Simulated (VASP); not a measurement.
**MgNi3C: magnetic orders**

Is MgNi3C a ferromagnet or an antiferromagnet at this level? The start is a cell from a database of measured crystal structures.

Program: VASP 6.6.1. Level of theory: PBEsol, DFT+U (Ni d 2 eV), spin-polarised, from parallel moments; plane waves and PAW (Ni, Mg, C), in the first sound run; inputs show where later runs differ. Results are calculated unless marked as measured.

### 1. The structure

Symmetry: Pm-3m, No. 221, cubic system. The conventional cell has a = 3.809 Å, b = 3.809 Å, c = 3.809 Å, α = 90.00°, β = 90.00°, γ = 90.00°. Nearest to Ni lie 2 C at 1.90 Å and 8 Ni at 2.69 Å and 4 Mg at 2.69 Å. Mg has 12 Ni at 2.69 Å nearest. C has 6 Ni at 1.90 Å nearest. Farther neighbours are not listed.

### 2. Magnetic order, start order fm, signs ++++++

Each run starts from other signs of the moments at the same geometry and cutoff; gentle mixing helps it keep them. Any wave vector in a name is a fraction of the reciprocal vectors of the first cell as typed.

Input file INCAR:

```
SYSTEM = MgNi3C
PREC = Accurate
ENCUT = 480
EDIFF = 1E-06
NELM = 150
ISMEAR = 0
SIGMA = 0.05
LREAL = .FALSE.
ALGO = Normal
GGA = PS
NBANDS = 56
ISPIN = 2
MAGMOM = 1 1 1 1 1 1 0 0 0 0
LDAU = .TRUE.
LDAUTYPE = 2
LDAUL = 2 -1 -1
LDAUU = 2 0 0
LDAUJ = 0 0 0
LDAUPRINT = 1
LASPH = .TRUE.
LMAXMIX = 4
LORBIT = 11
LWAVE = .FALSE.
LCHARG = .TRUE.
KPAR = 2
AMIX = 0.2
BMIX = 1E-04
AMIX_MAG = 0.8
BMIX_MAG = 1E-04
```

Input file POSCAR:

```
MgNi3C
1.0
    3.8089000000      0.0000000000      0.0000000000
    0.0000000000      7.6178000000      0.0000000000
    0.0000000000      0.0000000000      3.8089000000
Ni Mg C
6 2 2
Direct
    0.5000000000      0.2500000000      0.0000000000
    0.5000000000      0.7500000000      0.0000000000
    0.5000000000      0.0000000000      0.5000000000
    0.5000000000      0.5000000000      0.5000000000
    0.0000000000      0.2500000000      0.5000000000
    0.0000000000      0.7500000000      0.5000000000
    0.0000000000      0.0000000000      0.0000000000
    0.0000000000      0.5000000000      0.0000000000
    0.5000000000      0.2500000000      0.5000000000
    0.5000000000      0.7500000000      0.5000000000
```

Input file KPOINTS:

```
Automatic mesh
0
Gamma
5 3 5
0 0 0
```

The projector-augmented-wave data sets are Ni, Mg and C (PBE family, release 64).

Command:

```console
mpirun -np 2 vasp_std
```

The program printed:

```text
[banner, memory and clock lines left out]
running    2 mpi-ranks, on    1 nodes
 distrk:  each k-point on    1 cores,    2 groups
 distr:  one band on    1 cores,    1 groups

 POSCAR found type information on POSCAR NiMgC
 POSCAR found :  3 types and      10 ions
|                                                                             |
|               ----> ADVICE to this user running VASP <----                  |
|                                                                             |
|     You enforced a specific xc type in the INCAR file but a different       |
|     [... a line on the potential file left out ...]
|     I HOPE YOU KNOW WHAT YOU ARE DOING!                                     |
|                                                                             |

 LDA part: xc-table for (Slater+PW92), standard interpolation
 POSCAR, INCAR and KPOINTS ok, starting setup
 FFT: planning ... GRIDC
 FFT: planning ... GRID_SOFT
 FFT: planning ... GRID
 WAVECAR not read
 entering main loop
       N       E                     dE             d eps       ncg     rms          rms(c)
DAV:   1     0.545707292363E+03    0.54571E+03   -0.28898E+04  2728   0.154E+03
DAV:   2     0.596693137938E+01   -0.53974E+03   -0.50004E+03  2688   0.342E+02
DAV:   3    -0.605202648746E+02   -0.66487E+02   -0.61866E+02  3048   0.138E+02
DAV:   4    -0.634969182105E+02   -0.29767E+01   -0.29455E+01  2960   0.290E+01
DAV:   5    -0.635553044742E+02   -0.58386E-01   -0.58372E-01  2984   0.375E+00    0.338E+01
DAV:   6    -0.538481810736E+02    0.97071E+01   -0.23577E+01  3384   0.610E+01    0.146E+01
DAV:   7    -0.538411394166E+02    0.70417E-02   -0.41230E+00  3016   0.144E+01    0.106E+01
DAV:   8    -0.538193905555E+02    0.21749E-01   -0.27665E-01  3512   0.637E+00    0.647E+00
DAV:   9    -0.540138628714E+02   -0.19447E+00   -0.10968E+00  3336   0.185E+01    0.710E+00
DAV:  10    -0.537359160266E+02    0.27795E+00   -0.61492E-01  3408   0.140E+01    0.788E-01
DAV:  11    -0.537441908629E+02   -0.82748E-02   -0.66784E-02  2944   0.152E+00    0.488E-01
DAV:  12    -0.537450032633E+02   -0.81240E-03   -0.22022E-03  3632   0.316E-01    0.293E-01
DAV:  13    -0.537451353626E+02   -0.13210E-03   -0.57613E-04  3536   0.269E-01    0.144E-01
DAV:  14    -0.537452297736E+02   -0.94411E-04   -0.38184E-04  3640   0.182E-01    0.426E-02
DAV:  15    -0.537452536770E+02   -0.23903E-04   -0.12930E-04  2936   0.953E-02    0.259E-02
DAV:  16    -0.537452590122E+02   -0.53352E-05   -0.16679E-05  3552   0.375E-02    0.159E-02
DAV:  17    -0.537452616890E+02   -0.26768E-05   -0.51306E-06  2576   0.181E-02    0.149E-02
DAV:  18    -0.537452662088E+02   -0.45198E-05   -0.31443E-06  1640   0.196E-02    0.175E-02
DAV:  19    -0.537452606992E+02    0.55096E-05   -0.44401E-06  2128   0.304E-02    0.122E-02
DAV:  20    -0.537452566449E+02    0.40543E-05   -0.98215E-06  2800   0.468E-02    0.947E-03
DAV:  21    -0.537452588539E+02   -0.22090E-05   -0.50640E-06  2120   0.233E-02    0.834E-03
DAV:  22    -0.537452614172E+02   -0.25633E-05   -0.84015E-06  1880   0.326E-02    0.606E-03
DAV:  23    -0.537452628903E+02   -0.14731E-05   -0.32287E-06  1928   0.152E-02    0.628E-03
DAV:  24    -0.537452632338E+02   -0.34355E-06   -0.14150E-06  1824   0.698E-03
   1 F= -.53745263E+02 E0= -.53738679E+02  d E =-.131691E-01  mag=    -0.0106
```

Elapsed: 92 s, on 2 MPI ranks of AMD EPYC 7R43, shared host; peak memory 0.52 GiB; 3 min of CPU time.

The logs omit lines about the potential files and the build; timing stands in the text.

From OUTCAR (step 2):

```text
ion  position               nearest neighbor table
   1  0.500  0.250  0.000-   9 1.90   9 1.90   5 2.69   7 2.69   8 2.69   3 2.69   3 2.69   4 2.69
                             5 2.69   4 2.69   5 2.69   7 2.69   8 2.69   5 2.69
   2  0.500  0.750  0.000-  10 1.90  10 1.90   6 2.69   7 2.69   8 2.69   3 2.69   3 2.69   4 2.69
                             6 2.69   4 2.69   6 2.69   7 2.69   8 2.69   6 2.69
   3  0.500  0.000  0.500-   9 1.90  10 1.90   5 2.69   6 2.69   7 2.69   1 2.69   2 2.69   1 2.69
                             2 2.69   7 2.69   5 2.69   6 2.69   7 2.69   7 2.69
   4  0.500  0.500  0.500-   9 1.90  10 1.90   5 2.69   6 2.69   8 2.69   1 2.69   2 2.69   1 2.69
                             2 2.69   8 2.69   5 2.69   6 2.69   8 2.69   8 2.69
   5  0.000  0.250  0.500-   9 1.90   9 1.90   4 2.69   7 2.69   8 2.69   1 2.69   1 2.69   7 2.69
                             8 2.69   1 2.69   3 2.69   4 2.69   3 2.69   1 2.69
   6  0.000  0.750  0.500-  10 1.90  10 1.90   4 2.69   7 2.69   8 2.69   2 2.69   2 2.69   7 2.69
                             8 2.69   2 2.69   3 2.69   4 2.69   3 2.69   2 2.69
   7  0.000  0.000  0.000-   1 2.69   2 2.69   3 2.69   5 2.69   6 2.69   3 2.69   5 2.69   6 2.69
                             1 2.69   2 2.69   3 2.69   3 2.69
   8  0.000  0.500  0.000-   1 2.69   2 2.69   4 2.69   5 2.69   6 2.69   4 2.69   5 2.69   6 2.69
                             1 2.69   2 2.69   4 2.69   4 2.69
   9  0.500  0.250  0.500-   1 1.90   3 1.90   4 1.90   5 1.90   1 1.90   5 1.90
  10  0.500  0.750  0.500-   2 1.90   3 1.90   4 1.90   6 1.90   2 1.90   6 1.90

  LATTYP: Found a simple tetragonal cell.
 ALAT       =     3.8089000000
 C/A-ratio  =     2.0000000000

 Subroutine GETGRP returns: Found 16 space group operations
 (whereof 16 operations were pure point group operations)

The static configuration has the point symmetry D_4h.

 Found     12 irreducible k-points:

   k-points           NKPTS =     12   k-points in BZ     NKDIM =     12   number of bands    NBANDS=     56

   dimension x,y,z NGX =    28 NGY =   54 NGZ =   28
   dimension x,y,z NGXF=    56 NGYF=  108 NGZF=   56

   ENCUT  =  480.0 eV  35.28 Ry    5.94 a.u.   6.80 13.61  6.80*2*pi/ulx,y,z

   NELECT =      72.0000    total number of electrons

 k-points in reciprocal lattice and weights: Automatic mesh
   0.00000000  0.00000000  0.00000000       0.013
   0.20000000  0.00000000  0.00000000       0.053
   0.40000000  0.00000000  0.00000000       0.053
   0.00000000  0.33333333  0.00000000       0.027
   0.20000000  0.33333333  0.00000000       0.107
   0.40000000  0.33333333  0.00000000       0.107
   0.20000000  0.00000000  0.20000000       0.053
   0.40000000  0.00000000  0.20000000       0.107
   0.20000000  0.33333333  0.20000000       0.107
   0.40000000  0.33333333  0.20000000       0.213
   0.40000000  0.00000000  0.40000000       0.053
   0.40000000  0.33333333  0.40000000       0.107

atom =   1  type =  1  l = 2

 onsite density matrix

spin component  1

  0.9018  0.0000 -0.0000 -0.0000 -0.0000
  0.0000  0.8315  0.0000  0.0000 -0.0000
 -0.0000  0.0000  0.8175  0.0000 -0.0003
 -0.0000  0.0000  0.0000  0.8462 -0.0000
 -0.0000 -0.0000 -0.0003 -0.0000  0.8940

spin component  2

  0.9016  0.0000 -0.0000 -0.0000 -0.0000
  0.0000  0.8345  0.0000  0.0000 -0.0000
 -0.0000  0.0000  0.8174  0.0000  0.0001
 -0.0000  0.0000  0.0000  0.8416 -0.0000
 -0.0000 -0.0000  0.0001 -0.0000  0.8939

 occupancies and eigenvectors

  o =  0.8174  v =  0.0000  0.0000  0.0000  0.0000  0.0000  0.0000  0.0000  1.0000 -0.0000 -0.0017      0.0000  0.0000  0.0000  0.0000  0.0000  0.0000  0.0000  0.0000  0.0000  0.0000
  o =  0.8175  v =  0.0000 -0.0000  1.0000  0.0000  0.0042  0.0000  0.0000  0.0000  0.0000  0.0000      0.0000  0.0000  0.0000  0.0000  0.0000  0.0000  0.0000  0.0000  0.0000  0.0000
  o =  0.8315  v =  0.0000 -1.0000 -0.0000  0.0000  0.0000  0.0000  0.0000  0.0000  0.0000  0.0000      0.0000  0.0000  0.0000  0.0000  0.0000  0.0000  0.0000  0.0000  0.0000  0.0000
  o =  0.8345  v =  0.0000  0.0000  0.0000  0.0000  0.0000  0.0000 -1.0000  0.0000  0.0000 -0.0000      0.0000  0.0000  0.0000  0.0000  0.0000  0.0000  0.0000  0.0000  0.0000  0.0000
  o =  0.8416  v =  0.0000  0.0000  0.0000  0.0000  0.0000  0.0000  0.0000  0.0000  1.0000 -0.0000      0.0000  0.0000  0.0000  0.0000  0.0000  0.0000  0.0000  0.0000  0.0000  0.0000
  o =  0.8462  v =  0.0000 -0.0000  0.0000 -1.0000  0.0000  0.0000  0.0000  0.0000  0.0000  0.0000      0.0000  0.0000  0.0000  0.0000  0.0000  0.0000  0.0000  0.0000  0.0000  0.0000
  o =  0.8939  v =  0.0000  0.0000  0.0000  0.0000  0.0000  0.0000 -0.0000  0.0017  0.0000  1.0000      0.0000  0.0000  0.0000  0.0000  0.0000  0.0000  0.0000  0.0000  0.0000  0.0000
  o =  0.8940  v =  0.0000  0.0000 -0.0042  0.0000  1.0000  0.0000  0.0000  0.0000  0.0000  0.0000      0.0000  0.0000  0.0000  0.0000  0.0000  0.0000  0.0000  0.0000  0.0000  0.0000
  o =  0.9016  v =  0.0000  0.0000  0.0000  0.0000  0.0000  1.0000  0.0000  0.0000  0.0000  0.0000      0.0000  0.0000  0.0000  0.0000  0.0000  0.0000  0.0000  0.0000  0.0000  0.0000
  o =  0.9018  v =  1.0000  0.0000  0.0000  0.0000  0.0000  0.0000  0.0000  0.0000  0.0000  0.0000      0.0000  0.0000  0.0000  0.0000  0.0000  0.0000  0.0000  0.0000  0.0000  0.0000

atom =   2  type =  1  l = 2

 onsite density matrix

spin component  1

  0.9018  0.0000 -0.0000  0.0000 -0.0000
  0.0000  0.8315  0.0000  0.0000  0.0000
 -0.0000  0.0000  0.8175  0.0000 -0.0003
  0.0000  0.0000  0.0000  0.8462  0.0000
 -0.0000  0.0000 -0.0003  0.0000  0.8940

spin component  2

  0.9016  0.0000 -0.0000  0.0000 -0.0000
  0.0000  0.8345  0.0000  0.0000  0.0000
 -0.0000  0.0000  0.8174  0.0000  0.0001
  0.0000  0.0000  0.0000  0.8416  0.0000
 -0.0000  0.0000  0.0001  0.0000  0.8939

 occupancies and eigenvectors

  o =  0.8174  v =  0.0000  0.0000  0.0000  0.0000  0.0000  0.0000  0.0000 -1.0000  0.0000  0.0017      0.0000  0.0000  0.0000  0.0000  0.0000  0.0000  0.0000  0.0000  0.0000  0.0000
  o =  0.8175  v =  0.0000  0.0000 -1.0000  0.0000 -0.0042  0.0000  0.0000  0.0000  0.0000  0.0000      0.0000  0.0000  0.0000  0.0000  0.0000  0.0000  0.0000  0.0000  0.0000  0.0000
  o =  0.8315  v =  0.0000 -1.0000 -0.0000  0.0000  0.0000  0.0000  0.0000  0.0000  0.0000  0.0000      0.0000  0.0000  0.0000  0.0000  0.0000  0.0000  0.0000  0.0000  0.0000  0.0000
  o =  0.8345  v =  0.0000  0.0000  0.0000  0.0000  0.0000  0.0000 -1.0000 -0.0000  0.0000 -0.0000      0.0000  0.0000  0.0000  0.0000  0.0000  0.0000  0.0000  0.0000  0.0000  0.0000
[...]
occupancies and eigenvectors

  o =  0.8174  v =  0.0000  0.0000  0.0000  0.0000  0.0000  0.0000 -0.0000 -0.5015 -0.0000  0.8652      0.0000  0.0000  0.0000  0.0000  0.0000  0.0000  0.0000  0.0000  0.0000  0.0000
  o =  0.8175  v =  0.0000  0.0000 -0.4963 -0.0000  0.8681  0.0000  0.0000  0.0000  0.0000  0.0000      0.0000  0.0000  0.0000  0.0000  0.0000  0.0000  0.0000  0.0000  0.0000  0.0000
  o =  0.8315  v =  1.0000  0.0000  0.0000  0.0000  0.0000  0.0000  0.0000  0.0000  0.0000  0.0000      0.0000  0.0000  0.0000  0.0000  0.0000  0.0000  0.0000  0.0000  0.0000  0.0000
  o =  0.8345  v =  0.0000  0.0000  0.0000  0.0000  0.0000  1.0000  0.0000  0.0000  0.0000  0.0000      0.0000  0.0000  0.0000  0.0000  0.0000  0.0000  0.0000  0.0000  0.0000  0.0000
  o =  0.8416  v =  0.0000  0.0000  0.0000  0.0000  0.0000  0.0000  0.0000 -0.0000  1.0000  0.0000      0.0000  0.0000  0.0000  0.0000  0.0000  0.0000  0.0000  0.0000  0.0000  0.0000
  o =  0.8462  v =  0.0000 -0.0000 -0.0000  1.0000  0.0000  0.0000  0.0000  0.0000  0.0000  0.0000      0.0000  0.0000  0.0000  0.0000  0.0000  0.0000  0.0000  0.0000  0.0000  0.0000
  o =  0.8939  v =  0.0000  0.0000  0.0000  0.0000  0.0000  0.0000 -0.0000  0.8652  0.0000  0.5015      0.0000  0.0000  0.0000  0.0000  0.0000  0.0000  0.0000  0.0000  0.0000  0.0000
  o =  0.8940  v =  0.0000  0.0000  0.8681 -0.0000  0.4963  0.0000  0.0000  0.0000  0.0000  0.0000      0.0000  0.0000  0.0000  0.0000  0.0000  0.0000  0.0000  0.0000  0.0000  0.0000
  o =  0.9016  v =  0.0000  0.0000  0.0000  0.0000  0.0000  0.0000  1.0000  0.0000 -0.0000  0.0000      0.0000  0.0000  0.0000  0.0000  0.0000  0.0000  0.0000  0.0000  0.0000  0.0000
  o =  0.9018  v =  0.0000  1.0000 -0.0000  0.0000 -0.0000  0.0000  0.0000  0.0000  0.0000  0.0000      0.0000  0.0000  0.0000  0.0000  0.0000  0.0000  0.0000  0.0000  0.0000  0.0000

 average (electrostatic) potential at core
       1 -83.2187       2 -83.2187       3 -83.2060       4 -83.2060       5 -83.2187
       6 -83.2187       7 -33.1397       8 -33.1397       9 -48.1394      10 -48.1394

 E-fermi :   7.2906

 spin component 1
 k-point     1 :       0.0000    0.0000    0.0000
  band No.  band energies     occupation
    ...
     32       6.4968      1.00000
     33       6.4976      1.00000
     34       6.5121      1.00000
     35       6.5121      1.00000
     36       6.6852      1.00000
     37       7.5288      0.00000
     38       7.5288      0.00000
     39      10.5865      0.00000
     40      10.7668      0.00000
     41      11.5165      0.00000
    ...

 k-point     2 :       0.2000    0.0000    0.0000
  band No.  band energies     occupation
    ...
     32       6.2188      1.00000
     33       6.5124      1.00000
     34       6.5546      1.00000
     35       6.8154      1.00000
     36       6.8248      1.00000
     37       7.3624      0.02112
     38       7.9507      0.00000
     39       9.8848      0.00000
     40      10.8274      0.00000
     41      11.4748      0.00000
    ...

 k-point     3 :       0.4000    0.0000    0.0000
  band No.  band energies     occupation
    ...
     31       6.1009      1.00000
     32       6.2416      1.00000
     33       6.5021      1.00000
     34       6.5128      1.00000
     35       7.1944      0.99673
     36       7.4037      0.00069
     37       7.4068      0.00051
     38       7.7692      0.00000
     39       8.5486      0.00000
     40      10.7930      0.00000
    ...

 k-point     4 :       0.0000    0.3333    0.0000
  band No.  band energies     occupation
    ...
     34       6.5932      1.00000
     35       6.7386      1.00000
     36       6.7386      1.00000
     37       7.2503      0.87244
     38       7.2503      0.87244
     39      10.7833      0.00000
     40      10.8423      0.00000
     41      11.4417      0.00000
     42      11.6362      0.00000
     43      12.5943      0.00000
    ...

 k-point     5 :       0.2000    0.3333    0.0000
  band No.  band energies     occupation
    ...
     33       6.3688      1.00000
     34       6.4600      1.00000
     35       6.9998      1.00000
     36       7.1482      0.99997
     37       7.2118      0.98707
     38       7.6803      0.00000
     39      10.2292      0.00000
     40      10.9195      0.00000
     41      11.3427      0.00000
     42      11.4214      0.00000
    ...

 k-point     6 :       0.4000    0.3333    0.0000
  band No.  band energies     occupation
    ...
     31       6.0696      1.00000
     32       6.2091      1.00000
     33       6.2186      1.00000
     34       6.3018      1.00000
     35       7.1913      0.99750
     36       7.3183      0.21608
     37       7.7298      0.00000
     38       8.2775      0.00000
     39       8.6494      0.00000
     40      10.3898      0.00000
    ...

  Total       -5.8535202     -5.9864334     -5.8535202      0.0000000     -0.0000000      0.0000000
  in kB      -84.8592124    -86.7860722    -84.8592124      0.0000000     -0.0000000      0.0000000
  external PRESSURE =     -85.5014990 kB  Pullay stress =       0.0000000 kB

  energy-cutoff  :      480.00
  volume of cell :      110.52
      direct lattice vectors                 reciprocal lattice vectors
     3.808900000  0.000000000  0.000000000     0.262542991  0.000000000  0.000000000
     0.000000000  7.617800000  0.000000000     0.000000000  0.131271496  0.000000000
     0.000000000  0.000000000  3.808900000     0.000000000  0.000000000  0.262542991

 POSITION                                       TOTAL-FORCE (eV/Angst)
 -----------------------------------------------------------------------------------
      1.90445      1.90445      0.00000        -0.000000     -0.000000     -0.000000
      1.90445      5.71335      0.00000        -0.000000     -0.000000     -0.000000
      1.90445      0.00000      1.90445        -0.000000      0.000000      0.000000
      1.90445      3.80890      1.90445        -0.000000      0.000000      0.000000
      0.00000      1.90445      1.90445        -0.000000     -0.000000     -0.000000
      0.00000      5.71335      1.90445        -0.000000     -0.000000     -0.000000
      0.00000      0.00000      0.00000        -0.000000      0.000000     -0.000000
      0.00000      3.80890      0.00000        -0.000000      0.000000     -0.000000
      1.90445      1.90445      1.90445         0.000000      0.000000      0.000000
      1.90445      5.71335      1.90445         0.000000      0.000000      0.000000
 -----------------------------------------------------------------------------------
    total drift:                                0.000000      0.000000      0.000000

  FREE ENERGIE OF THE ION-ELECTRON SYSTEM (eV)
  ---------------------------------------------------
  free  energy   TOTEN  =       -53.7452632338 eV

  energy  without entropy=      -53.7320941555  energy(sigma->0) =      -53.73867869

 total charge
# of ion       s       p       d       tot
------------------------------------------
    1        0.465   0.557   8.547   9.569
    2        0.465   0.557   8.547   9.569
    3        0.460   0.555   8.554   9.569
    4        0.460   0.555   8.554   9.569
    5        0.465   0.557   8.547   9.569
    6        0.465   0.557   8.547   9.569
    7        0.188   0.164   0.034   0.386
    8        0.188   0.164   0.034   0.386
    9        0.871   1.492   0.000   2.363
   10        0.871   1.492   0.000   2.363
--------------------------------------------------
tot          4.900   6.649  51.365  62.914

 magnetization (x)
# of ion       s       p       d       tot
------------------------------------------
    1        0.000  -0.000   0.002   0.002
    2        0.000  -0.000   0.002   0.002
    3       -0.000   0.000  -0.008  -0.009
    4       -0.000   0.000  -0.008  -0.009
    5        0.000  -0.000   0.002   0.002
    6        0.000  -0.000   0.002   0.002
    7        0.000   0.000   0.000   0.000
    8        0.000   0.000   0.000   0.000
    9       -0.000  -0.001   0.000  -0.001
   10       -0.000  -0.001   0.000  -0.001
--------------------------------------------------
tot          0.000  -0.002  -0.008  -0.010

[... 6 further parts left out ...]
```

The k-mesh is coarse for a metal. A U on the itinerant d states of such a compound is hard to justify; it moves the bands at the Fermi level. The PAW data sets were made with PBE, which is usual practice but a small mismatch for other functionals.

This step gave:

- electronic cycles: 24
- electrons: 72
- free energy (TOTEN): -53.7453 eV
- energy at zero smearing: -53.7387 eV
- Fermi energy: 7.291 eV
- moment of the cell, from the last line of the log: -0.0106 μB
- labelled metallic, from the levels on this mesh: yes

Spin moment in the PAW sphere by atom:

```tsv
atom	spin moment in the PAW sphere (μB)
Ni1	0.0020
Ni2	0.0020
Ni3	-0.0090
Ni4	-0.0090
Ni5	0.0020
Ni6	0.0020
Mg7	0.0000
Mg8	0.0000
C9	-0.0010
C10	-0.0010
```

(Part 1 of 5 ends here.)

[Lines on the potential files, build, host, timing and source positions are cut from VASP's logs without a mark.]

[Logs are printed without paths, hosts, clocks, repeated set-up lines and the standing remarks that a program may print on its own settings, such as how far it seeks lower states.]

[Hosts, paths, dates, database ids (printed as entryN), source tags and the programs' standing remarks are cut or masked in the printed files.]

[In band tables of VASP the shares of atoms and orbitals are scaled to a sum of 1 inside the atoms' spheres.]

[Runs that stopped without an error message from VASP are left out.]
